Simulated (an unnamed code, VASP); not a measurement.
# Cross-check of Mo (111) between VASP and the unnamed code, part 3 of 3

One calculation is typed for both programs; each brings its own data sets. How far apart do they land? Of the first pair: The structure shown is the start of the unnamed-code relaxation below; VASP solves that cell, so the two are compared at the walk's first step.

VASP 6.6.1 and the unnamed code.

So far. Step 5 (unnamed code: relaxation, PBE): This is the run of step 2 again, met here at its other cell. Step 7 (Differences): The largest component of a force difference here is 51 meV/Å. Where the cell holds vacuum, a pressure given here is an average over it and none of the material.

## Step 8: unnamed code: relaxation, PBE

Level of this step: the unnamed code beside VASP: Kohn-Sham DFT, plane waves, PBE (unnamed code).

The two programs are compared at the cell with which this relaxation starts, whose forces are those of its first step.

The structure compared here is the start of the unnamed-code relaxation; VASP solves that cell, so the two are compared at the walk's first step.

File input.yaml:

```yaml
crystal:
  lattice:
    - [4.4705964545, 0.0, 0.0]
    - [-2.2352982273, 3.8716500997, 0.0]
    - [0.0, 0.0, 26.9506801595]
  atoms:
    - { symbol: Mo, position: [0.0, 0.0, 0.2968385195] }
    - { symbol: Mo, position: [0.3333333333, 0.6666666667, 0.3306987663] }
    - { symbol: Mo, position: [0.6666666667, 0.3333333333, 0.364559013] }
    - { symbol: Mo, position: [0.0, 0.0, 0.3984192598] }
    - { symbol: Mo, position: [0.3333333333, 0.6666666667, 0.4322795065] }
    - { symbol: Mo, position: [0.6666666667, 0.3333333333, 0.4661397533] }
    - { symbol: Mo, position: [0.0, 0.0, 0.5] }
    - { symbol: Mo, position: [0.3333333333, 0.6666666667, 0.5338602467] }
    - { symbol: Mo, position: [0.6666666667, 0.3333333333, 0.5677204935] }
    - { symbol: Mo, position: [0.0, 0.0, 0.6015807402] }
    - { symbol: Mo, position: [0.3333333333, 0.6666666667, 0.635440987] }
    - { symbol: Mo, position: [0.6666666667, 0.3333333333, 0.6693012337] }
    - { symbol: Mo, position: [0.0, 0.0, 0.7031614805] }
hamiltonian:
  xc: pbe
kpoints:
  mp_grid: { grid: [12, 12, 1] }
scf:
  occupations: { method: methfessel_paxton, width: 0.1 }
  convergence: { dr2_threshold: 1.0e-09 }
efield:
  axis: 3
  dipole_correction: true
relax:
  f_tol: 0.01
  max_steps: 40
  constraints: [{ sites: [6] }]
output:
  write_potential: true
  write_density: true
  volumetric_format: npy
```

Command:

```sh
dft run input.yaml --threads 4 --pin off --max-ram 8192MiB --backend cpu --events-out ev --progress --plain --runs-dir out
```

Numbers of over 12 decimals in the logs are rounded to 6 here.

Output:

```text
[...]
Crystal: 13 atoms, lattice volume = 466.478 Å³
Basis set: ecut = 420 eV, 9133 PW (Γ), exchange–correlation on 60×60×384 points (8 copies of the dense FFT grid, shifted against one another)
Bands: 110, of which v1, the nominal top of the filled ones, is band 91 counted from 1 (90 counted from 0)
Symmetry: 6 space group operations
[...]
- { symbol: Mo, position: [0.0, 0.0, 0.500000] }
    - { symbol: Mo, position: [0.333333, 0.666667, 0.534570] }
    - { symbol: Mo, position: [0.666667, 0.333333, 0.569094] }
    - { symbol: Mo, position: [2.9166953152622193e-19, 1.4583476575984919e-19, 0.602234] }
    - { symbol: Mo, position: [0.333333, 0.666667, 0.639591] }
    - { symbol: Mo, position: [0.666667, 0.333333, 0.666609] }
[...]
[key lines of the parts left out:]
SCF converged after 9 iterations
Free energy (F): -64421.775776 eV
Fermi energy:    7.016019 eV
Dipole field:    D = -0.000000 V/Å  (p = -0.000000 e·Å, saw-weighted, corrected)
Work function:   Φ+ = 3.8933 eV   Φ− = 3.8933 eV
```

Run time: 3.1 min. Hardware: 4 threads of Intel Xeon at 2.70GHz, shared host; peak memory 1.6 GiB.

## Step 9: VASP: single point, PBE, start cell, pair 3

The same cell, functional, mesh and smearing now go to VASP, with its own data sets.

File INCAR:

```
SYSTEM = Mo
PREC = Accurate
ENCUT = 400
EDIFF = 1E-06
NELM = 120
ISMEAR = 1
SIGMA = 0.1
LREAL = .FALSE.
ALGO = Normal
GGA = PE
NBANDS = 112
LASPH = .TRUE.
LORBIT = 11
LWAVE = .FALSE.
LCHARG = .FALSE.
ISIF = 2
LDIPOL = .TRUE.
IDIPOL = 3
DIPOL = 0.5 0.5 0.5
LVHAR = .TRUE.
GGA_COMPAT = .FALSE.
NELMDL = -8
KPAR = 4
```

File POSCAR:

```
Mo
1.0
    4.4705964545      0.0000000000      0.0000000000
   -2.2352982273      3.8716500997      0.0000000000
    0.0000000000      0.0000000000     26.9506801595
Mo
13
Direct
    0.0000000000      0.0000000000      0.2968385226
    0.3333333333      0.6666666667      0.3306987812
    0.6666666667      0.3333333333      0.3645590026
    0.0000000000      0.0000000000      0.3984192612
    0.3333333333      0.6666666667      0.4322795198
    0.6666666667      0.3333333333      0.4661397414
    0.0000000000      0.0000000000      0.5000000000
    0.3333333333      0.6666666667      0.5338602586
    0.6666666667      0.3333333333      0.5677204802
    0.0000000000      0.0000000000      0.6015807388
    0.3333333333      0.6666666667      0.6354409974
    0.6666666667      0.3333333333      0.6693012188
    0.0000000000      0.0000000000      0.7031614774
```

File KPOINTS:

```
Automatic mesh
0
Gamma
12 12 1
0 0 0
```

PAW data sets: Mo_sv (PBE family, release 64).

Command:

```sh
mpirun -np 4 vasp_std
```

Output:

```text
[... set-up lines as in an earlier step ...]
 entering main loop
       N       E                     dE             d eps       ncg     rms          rms(c)
DAV:   1     0.178499468369E+04    0.17850E+04   -0.10667E+05  5480   0.126E+03
DAV:   2    -0.754742860760E+02   -0.18605E+04   -0.18050E+04  4760   0.433E+02
DAV:   3    -0.144230460283E+03   -0.68756E+02   -0.66200E+02  5784   0.708E+01
DAV:   4    -0.146734042801E+03   -0.25036E+01   -0.24483E+01  5600   0.101E+01
[...]
DAV:  33    -0.134951339320E+03   -0.63326E-05   -0.36556E-07  3064   0.846E-04    0.438E-04
DAV:  34    -0.134951340579E+03   -0.12588E-05   -0.85355E-08  2800   0.520E-04    0.239E-04
DAV:  35    -0.134951340977E+03   -0.39813E-06   -0.40141E-08  2672   0.310E-04
   1 F= -.13495134E+03 E0= -.13495146E+03  d E =0.352233E-03
```

Hardware: 4 MPI ranks of Intel Xeon Platinum 8259CL at 2.50GHz (Skylake/Cascade Lake), shared host.

Parts of OUTCAR (step 9):

```text
  Total      -13.3033864    -13.3033864    -11.0874047      0.0000000      0.0000000      0.0000000
  in kB      -45.6921389    -45.6921389    -38.0810734      0.0000000      0.0000000      0.0000000
  external PRESSURE =     -43.1551171 kB  Pullay stress =       0.0000000 kB

 POSITION                                       TOTAL-FORCE (eV/Angst)
 -----------------------------------------------------------------------------------
      0.00000      0.00000      8.00000         0.000000      0.000000      2.124597
     -0.00000      2.58110      8.91256        -0.000000     -0.000000      0.026841
      2.23530      1.29055      9.82511         0.000000     -0.000000     -0.948060
      0.00000      0.00000     10.73767         0.000000      0.000000     -0.899658
     -0.00000      2.58110     11.65023         0.000000     -0.000000     -0.474720
      2.23530      1.29055     12.56278        -0.000000     -0.000000     -0.097399
      0.00000      0.00000     13.47534         0.000000     -0.000000      0.000000
     -0.00000      2.58110     14.38790         0.000000      0.000000      0.097399
      2.23530      1.29055     15.30045        -0.000000      0.000000      0.474720
      0.00000      0.00000     16.21301         0.000000      0.000000      0.899658
     -0.00000      2.58110     17.12557        -0.000000     -0.000000      0.948060
      2.23530      1.29055     18.03812        -0.000000     -0.000000     -0.026841
      0.00000      0.00000     18.95068         0.000000     -0.000000     -2.124597
 -----------------------------------------------------------------------------------
    total drift:                               -0.000000      0.000000      0.000000

  FREE ENERGIE OF THE ION-ELECTRON SYSTEM (eV)
  ---------------------------------------------------
  free  energy   TOTEN  =      -134.9513409766 eV

  energy  without entropy=     -134.9516932094  energy(sigma->0) =     -134.95145839

[... 1 part as in an earlier step ...]

[... 2 further parts left out ...]
[key lines of the parts left out:]
E-fermi :   3.4689
```

## Step 10: Side by side

Forces on 8 of the 13 atoms, those with the largest forces and the largest differences (eV/Å; atoms numbered as in POSCAR):

| atom | unnamed code x, y, z | VASP x, y, z |
| --- | --- | --- |
| Mo1 | 0.000, 0.000, 2.147 | 0.000, 0.000, 2.125 |
| Mo3 | 0.000, 0.000, -0.933 | 0.000, 0.000, -0.948 |
| Mo4 | 0.000, 0.000, -0.894 | 0.000, 0.000, -0.900 |
| Mo9 | 0.000, 0.000, 0.472 | 0.000, 0.000, 0.475 |
| Mo10 | 0.000, 0.000, 0.894 | 0.000, 0.000, 0.900 |
| Mo11 | 0.000, 0.000, 0.933 | 0.000, 0.000, 0.948 |
| Mo12 | 0.000, 0.000, -0.046 | 0.000, 0.000, -0.027 |
| Mo13 | 0.000, 0.000, -2.147 | 0.000, 0.000, -2.125 |

The forces differ by 7.6 meV/Å r.m.s., which is 1.3 % of the r.m.s. force of 0.575 eV/Å (both taken over all components). Where the cell holds vacuum, a pressure given here is an average over it and none of the material.

## Step 11: Outcome

```json
{"r.m.s. force difference (single point, PBE, start cell, pair 1)": "1.4 % of the r.m.s. force", "r.m.s. force difference (single point, PBE, relaxed atoms in a fixed cell, pair 2)": "14 meV/Å", "r.m.s. force difference (single point, PBE, start cell, pair 3)": "1.3 % of the r.m.s. force"}
```

The r.m.s. force difference is 14 meV/Å (single point, PBE, relaxed atoms in a fixed cell, pair 2), beyond the 12 meV/Å picked in this series as the mark of a large difference. What causes the difference of the single point, PBE, relaxed atoms in a fixed cell, pair 2 pair stays open here. 1 further pair of this series is not shown here. How closely two codes agree says nothing of how well the functional describes the real material.

[Lines on the potential files, build, host, timing and source positions are cut from VASP's logs without a mark.]

[Logs are printed without paths, hosts, clocks, repeated set-up lines and the standing remarks that a program may print on its own settings, such as how far it seeks lower states.]

[Hosts, paths, dates, database ids (printed as entryN), source tags and the programs' standing remarks are cut or masked in the printed files.]

[VASP runs that did not converge can be left out without a line of their own.]
